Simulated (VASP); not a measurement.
# CeCuSi (P1) in VASP: single point with PBE

Aim: the single point of CeCuSi with PBE.

Everything below comes from runs of VASP 6.6.1. Logs are shortened: lines on timing, memory, paths and dates and some standing lists are left out, and cuts for length are marked.

**1. The cell of the first run**

The typed cell holds 6 atoms: a = 4.127 Å, b = 4.175 Å, c = 7.987 Å, α = 92.97°, β = 91.08°, γ = 120.88°.

**2. Single point, PBE**

File POSCAR:

```
CeCuSi
1.0
    4.1267280000     -0.0466140000     -0.0402160000
   -2.1037330000      3.6049670000     -0.1094350000
   -0.0758200000     -0.2820090000      7.9812810000
Cu Si Ce
2 2 2
Direct
    0.3610380000      0.6961890000      0.7548230000
    0.7012610000      0.3963620000      0.2700470000
    0.2670220000      0.7145010000      0.2592010000
    0.6628070000      0.3549540000      0.7591920000
    0.0355180000      0.0078620000      0.0156910000
    0.0521460000      0.0553910000      0.4868670000
```

File INCAR.step1:

```
SYSTEM = CeCuSi
PREC = Accurate
ENCUT = 610
EDIFF = 1E-6
ISMEAR = 1
SIGMA = 0.0597
LREAL = .False.
LASPH = .True.
NELM = 200
ALGO = Normal
ISIF = 2
LWAVE = .False.
LCHARG = .True.
LMAXMIX = 6
GGA = PE
NBANDS = 44
GGA_COMPAT = .False.
NEDOS = 2001
LORBIT = 11
```

File KPOINTS.step1:

```
Automatic mesh
0
Gamma
  5 5 3
  0 0.5 0
```

File INCAR.step2:

```
SYSTEM = CeCuSi
PREC = Accurate
ENCUT = 610
EDIFF = 1E-6
ISMEAR = -5
SIGMA = 0.0597
LREAL = .False.
LASPH = .True.
NELM = 200
ALGO = Normal
ISIF = 2
LWAVE = .False.
LCHARG = .False.
LMAXMIX = 6
GGA = PE
LORBIT = 10
NEDOS = 1001
ICHARG = 11
GGA_COMPAT = .False.
```

File KPOINTS.step2:

```
regular mesh
0
Gamma
  8 8 5
  0 0 0
```

Potentials or basis: VASP PAW PBE potentials, release 64 (Cu_sv_GW, Si, Ce).

Launch:

```bash
> cat potpaw_PBE.64/Cu_sv_GW/POTCAR potpaw_PBE.64/Si/POTCAR potpaw_PBE.64/Ce/POTCAR > POTCAR
> cp INCAR.step1 INCAR
> cp KPOINTS.step1 KPOINTS
> mpirun -np 1 vasp_std > vasp.out
> cp INCAR.step2 INCAR
> cp KPOINTS.step2 KPOINTS
> mpirun -np 1 vasp_std > vasp.out
```

OUTCAR:

```text
SYSTEM = CeCuSi
   PREC = Accurate
   ENCUT = 610
   EDIFF = 1E-6
   ISMEAR = -5
   LREAL = .False.
   LASPH = .True.
   NELM = 200
   ISIF = 2
   GGA = PE
   LORBIT = 10
   ICHARG = 11

 ion  position               nearest neighbor table
   1  0.361  0.696  0.755-   4 2.33   4 2.36   4 2.48
   2  0.701  0.396  0.270-   3 2.01   3 2.46   3 2.73   6 2.83
   3  0.267  0.715  0.259-   2 2.01   2 2.46   6 2.68   2 2.73   5 2.75   6 3.12   5 3.14
   4  0.663  0.355  0.759-   1 2.33   1 2.36   1 2.48   6 2.99   5 3.00   5 3.11
   5  0.036  0.008  0.016-   3 2.75   4 3.00   4 3.11   3 3.14
   6  0.052  0.055  0.487-   3 2.68   2 2.83   4 2.99   3 3.12

  LATTYP: Found a triclinic cell.
 ALAT       =     4.0959468093
 B/A-ratio  =     1.0076271474
 C/A-ratio  =     1.9498841037
 COS(alpha) =     0.0188311641
 COS(beta)  =     0.0718764330
 COS(gamma) =     0.4843907553

  Lattice vectors:

 A1 = (   2.0229950000,   3.5583530000,  -0.1496510000)
 A2 = (   4.1267280000,  -0.0466140000,  -0.0402160000)
 A3 = (   0.0758200000,   0.2820090000,  -7.9812810000)

Analysis of symmetry for initial positions (statically):
=====================================================================
 Subroutine PRICEL returns:
 Original cell was already a primitive cell.

 Routine SETGRP: Setting up the symmetry group for a
 triclinic supercell.

 Subroutine GETGRP returns: Found  1 space group operations
 (whereof  1 operations were pure point group operations)
 out of a pool of  2 trial point group operations.

The static configuration has the point symmetry C_1 .

Analysis of symmetry for dynamics (positions and initial velocities):
=====================================================================
 Subroutine PRICEL returns:
 Original cell was already a primitive cell.

 Routine SETGRP: Setting up the symmetry group for a
 triclinic supercell.

 Subroutine GETGRP returns: Found  1 space group operations
 (whereof  1 operations were pure point group operations)
 out of a pool of  2 trial point group operations.

The dynamic configuration has the point symmetry C_1 .

 Subroutine INISYM returns: Found  1 space group operations
 (whereof  1 operations are pure point group operations),
 and found     1 'primitive' translations

----------------------------------------------------------------------------------------

                                     Primitive cell

  volume of cell :     117.7900

  direct lattice vectors                    reciprocal lattice vectors
     4.126728000 -0.046614000 -0.040216000     0.244005371  0.142616363  0.007357163
    -2.103733000  3.604967000 -0.109435000     0.003254781  0.279595264  0.009910083
    -0.075820000 -0.282009000  7.981281000     0.001274120  0.004552273  0.125466123

  length of vectors
     4.127187199  4.175338983  7.986621573     0.282722789  0.279789770  0.125555146

  position of ions in fractional coordinates (direct lattice)
     0.361038000  0.696189000  0.754823000
     0.701261000  0.396362000  0.270047000
     0.267022000  0.714501000  0.259201000
     0.662807000  0.354954000  0.759192000
     0.035518000  0.007862000  0.015691000
     0.052146000  0.055391000  0.486867000

  ion indices of the primitive-cell ions
   primitive index   ion index
                 1           1
                 2           2
                 3           3
                 4           4
                 5           5
                 6           6

----------------------------------------------------------------------------------------

 KPOINTS: regular mesh

Automatic generation of k-mesh.
 Grid dimensions read from file:
 generate k-points for:    8    8    5

 Generating k-lattice:

  Cartesian coordinates                     Fractional coordinates (reciprocal lattice)
     0.030500671  0.017827045  0.000919645     0.125000000 -0.000000000  0.000000000
     0.000406848  0.034949408  0.001238760    -0.000000000  0.125000000  0.000000000
     0.000254824  0.000910455  0.025093225     0.000000000 -0.000000000  0.200000000

  Length of vectors
     0.035340349  0.034973721  0.025111029

  Shift w.r.t. Gamma in fractional coordinates (k-lattice)
     0.000000000  0.000000000  0.000000000

 TETIRR: Found    960 inequivalent tetrahedra from     1920

 Subroutine IBZKPT returns following result:
 ===========================================

 Found    162 irreducible k-points:

 Following reciprocal coordinates:
            Coordinates               Weight
  0.000000  0.000000  0.000000      1.000000
  0.125000  0.000000  0.000000      2.000000
  0.250000  0.000000  0.000000      2.000000
  0.375000 -0.000000  0.000000      2.000000
  0.500000  0.000000  0.000000      1.000000
 -0.000000  0.125000  0.000000      2.000000
[... 16 lines left out ...]
  0.125000  0.375000  0.000000      2.000000
  0.250000  0.375000  0.000000      2.000000
 [... further k-points ...]
   k-points           NKPTS =    162   k-points in BZ     NKDIM =    162   number of bands    NBANDS=     42
   number of dos      NEDOS =   1001   number of ions     NIONS =      6
   total plane-waves  NPLWV =  82944
   dimension x,y,z NGX =    36 NGY =   36 NGZ =   64
   dimension x,y,z NGXF=    72 NGYF=   72 NGZF=  128
   ions per type =               2   2   2
   NGX,Y,Z   is equivalent  to a cutoff of  14.50, 14.33, 13.32 a.u.
   NGXF,Y,Z  is equivalent  to a cutoff of  29.00, 28.67, 26.64 a.u.
 SYSTEM =  CeCuSi
   PREC   = accura    normal or accurate (medium, high low for compatibility)
   ISTART =      0    job   : 0-new  1-cont  2-samecut
   ICHARG =     11    charge: 1-file 2-atom 10-const
   ISPIN  =      1    spin polarized calculation?
   LNONCOLLINEAR =      F non collinear calculations
   LSORBIT =      F    spin-orbit coupling
   LASPH  =      T    aspherical Exc in radial PAW
   ENCUT  =  610.0 eV  44.83 Ry    6.70 a.u.   8.31  8.41 16.08*2*pi/ulx,y,z
   NELM   =    200;   NELMIN=  2; NELMDL=  0     # of ELM steps
   EDIFF  = 0.1E-05   stopping-criterion for ELM
   LREAL  =      F    real-space projection
   EDIFFG = 0.1E-04   stopping-criterion for IOM
   NSW    =      0    number of steps for IOM
   IBRION =     -1    ionic relax: 0-MD 1-quasi-New 2-CG
   NFREE  =      0    steps in history (QN), initial steepest desc. (CG)
   ISIF   =      2    stress and relaxation
   ISYM   =      2    0-nonsym 1-usesym 2-fastsym
   POTIM  = 0.5000    time-step for ionic-motion
   TEBEG  =    0.0;   TEEND  =   0.0 temperature during run
   PSTRESS=    0.0 pullay stress
   NELECT =      70.0000    total number of electrons
   NUPDOWN=      -1.0000    fix difference up-down
   EMIN   =  10.00;   EMAX   =-10.00  energy-range for DOS
   EFERMI =   0.00;   METHOD = LEGACY
   ISMEAR =    -5;   SIGMA  =   0.06  broadening in eV -4-tet -1-fermi 0-gaus
   EFERMI_NEDOS =   21; number of points for ismear=-14 and -15
   IALGO  =     38    algorithm
   IMIX   =      4    mixing-type and parameters
     AMIX     =   0.40;   BMIX     =  1.00
     AMIX_MAG =   1.60;   BMIX_MAG =  1.00
  volume/ion in A,a.u.               =      19.63       132.48
  Fermi-wavevector in a.u.,A,eV,Ry     =   1.376379  2.600979 25.775137  1.894419
  Thomas-Fermi vector in A             =   2.501629
   LORBIT       =     10    0 simple, 1 ext, 2 COOP (PROOUT), +10 PAW based schemes
   GGA     = PE    functional components
   LHFCALC =     F    Hartree Fock is set to
   AEXX    =    0.0000 exact exchange contribution
   IVDW    =     0    specifies the selected vdW correction
   LEPSILON=     F    determine dielectric tensor
   LRPA    =     F    only Hartree local field effects (RPA)
 non-spin polarized calculation
 Fermi weights with tetrahedron method with Bloechl corrections
  energy-cutoff  :      610.00
  volume of cell :      117.79
 maximum number of plane-waves:      4053
 NGX is ok and might be reduce to    36

 number of electron      69.9999977 magnetization

 Free energy of the ion-electron system (eV)
  ---------------------------------------------------
  ext. energy  EPLUGINS =         0.00000000
  ---------------------------------------------------
  free energy    TOTEN  =       -32.14874819 eV

  energy without entropy =      -32.14874819  energy(sigma->0) =      -32.14874819

 E-fermi :   7.6780     XC(G=0): -11.0865

 val. band max:        7.7024310209   @ k =  -0.2500   0.3750   0.0000
 cond. band min:       7.6554831699   @ k =   0.3750   0.0000   0.4000
 fundamental gap:     -0.0469478510
 Fermi energy:         7.6779894248

 k-point     1 :       0.0000    0.0000    0.0000
  band No.  band energies     occupation
      1    -105.8556      2.00000
      2    -105.3392      2.00000
      3     -63.4014      2.00000
      4     -63.1783      2.00000
      5     -63.1400      2.00000
      6     -62.7822      2.00000
[... 34 lines left out ...]
     41       8.0392      0.00000
     42       8.1309      0.00000

 k-point     2 :       0.1250    0.0000    0.0000
  band No.  band energies     occupation
      1    -105.8557      2.00000
      2    -105.3393      2.00000
      3     -63.4014      2.00000
      4     -63.1783      2.00000
      5     -63.1401      2.00000
      6     -62.7822      2.00000
[... 34 lines left out ...]
     41       8.0180      0.00000
     42       8.0684      0.00000

 k-point     3 :       0.2500    0.0000    0.0000
  band No.  band energies     occupation
      1    -105.8556      2.00000
      2    -105.3391      2.00000
      3     -63.4013      2.00000
      4     -63.1782      2.00000
      5     -63.1400      2.00000
      6     -62.7821      2.00000
[... 34 lines left out ...]
     41       8.0556      0.00000
     42       8.0743      0.00000

 k-point     4 :       0.3750   -0.0000    0.0000
  band No.  band energies     occupation
      1    -105.8555      2.00000
      2    -105.3391      2.00000
      3     -63.4013      2.00000
      4     -63.1782      2.00000
      5     -63.1400      2.00000
      6     -62.7821      2.00000
[... 844 lines left out ...]
     41       8.0335      0.00000
     42       8.0832      0.00000

 k-point    23 :       0.1250    0.3750    0.0000
  band No.  band energies     occupation
      1    -105.8554      2.00000
      2    -105.3390      2.00000
      3     -63.4014      2.00000
      4     -63.1781      2.00000
      5     -63.1399      2.00000
      6     -62.7820      2.00000
[... 34 lines left out ...]
     41       8.0354      0.00000
     42       8.0741      0.00000

 k-point    24 :       0.2500    0.3750    0.0000
  band No.  band energies     occupation
      1    -105.8555      2.00000
      2    -105.3390      2.00000
      3     -63.4014      2.00000
      4     -63.1781      2.00000
      5     -63.1399      2.00000
      6     -62.7820      2.00000
[... 34 lines left out ...]
     41       8.0145      0.00000
     42       8.0732      0.00000

 [... further k-points ...]

------------------------ aborting loop because EDIFF is reached ----------------------------------------

  FORCE on cell =-STRESS in cart. coord.  units (eV):
  Direction    XX          YY          ZZ          XY          YZ          ZX
  --------------------------------------------------------------------------------------
  -------------------------------------------------------------------------------------
  Total        4.8969117      2.0880746      2.7471356      1.7260344      2.1526646     -0.2706496
  in kB       66.6076980     28.4019498     37.3664861     23.4774863     29.2805025     -3.6813706
  external PRESSURE =      44.1253780 kB  Pullay stress =       0.0000000 kB

 VOLUME and BASIS-vectors are now :
 -----------------------------------------------------------------------------
  energy-cutoff  :      610.00
  volume of cell :      117.79
      direct lattice vectors                 reciprocal lattice vectors
     4.126728000 -0.046614000 -0.040216000     0.244005371  0.142616363  0.007357163
    -2.103733000  3.604967000 -0.109435000     0.003254781  0.279595264  0.009910083
    -0.075820000 -0.282009000  7.981281000     0.001274120  0.004552273  0.125466123

 POSITION                                       TOTAL-FORCE (eV/Angst)
 -----------------------------------------------------------------------------------
     -0.03192      2.28004      5.93375        -0.392890     -0.009388      0.052994
      2.03960      1.32003      2.08374        -3.090193     -2.274413     -0.083208
     -0.42084      2.49021      1.97983         5.227188      0.916030     -0.574370
      1.93093      1.03460      5.99382         0.814456      0.032296     -0.073648
      0.12884      0.02226      0.12295        -1.051386      0.855283     -1.270904
      0.06175      0.05995      3.87766        -1.507174      0.480192      1.949136
 -----------------------------------------------------------------------------------
    total drift:                               -0.008253     -0.000558     -0.001508

  FREE ENERGIE OF THE ION-ELECTRON SYSTEM (eV)
  ---------------------------------------------------
  free  energy   TOTEN  =       -32.1487481941 eV

  energy  without entropy=      -32.1487481941  energy(sigma->0) =      -32.14874819

 total charge

# of ion       s       p       d       f       tot
--------------------------------------------------
    1        2.342   6.443   8.856   0.002  17.644
    2        2.382   6.528   8.864   0.004  17.777
    3        0.793   0.973   0.000   0.000   1.766
    4        0.766   0.899   0.000   0.000   1.665
    5        2.041   5.710   0.908   0.952   9.611
    6        2.043   5.705   0.968   0.949   9.664
--------------------------------------------------
tot         10.366  26.258  19.596   1.907  58.127
```

Wall time 48 min (1 thread of Intel Xeon Platinum 8559C (Emerald Rapids), shared host); peak memory 1.1 GiB.

Results:

- Valence electrons inside the program's atomic spheres: Cu 17.64, 17.78; Si 1.77, 1.67; Ce 9.61, 9.66

Levels at points of the mesh, in eV from the Fermi level:
```
           k point  band 32  band 33  band 34  band 35  band 36  band 37  band 38  band 39
(0.00, 0.00, 0.00)    -0.45    -0.27    -0.13    -0.08     0.01     0.12     0.23     0.26
(0.50, 0.00, 0.00)    -1.64    -0.94    -0.61    -0.21     0.07     0.22     0.25     0.26
(0.00, 0.50, 0.00)    -1.42    -0.99    -0.38    -0.30    -0.10     0.17     0.25     0.28
(0.50, 0.50, 0.00)    -1.32    -0.88    -0.58    -0.31    -0.18     0.23     0.24     0.25
```

Caveat: spin-orbit coupling is left out, which moves the levels of the heavy elements; semilocal functionals describe open f shells poorly, which spoils levels, moments and volumes; tetrahedron occupations give inexact forces and stress in metals. Spin polarisation is off, so any magnetic state and its effect on volume and gap are missing.
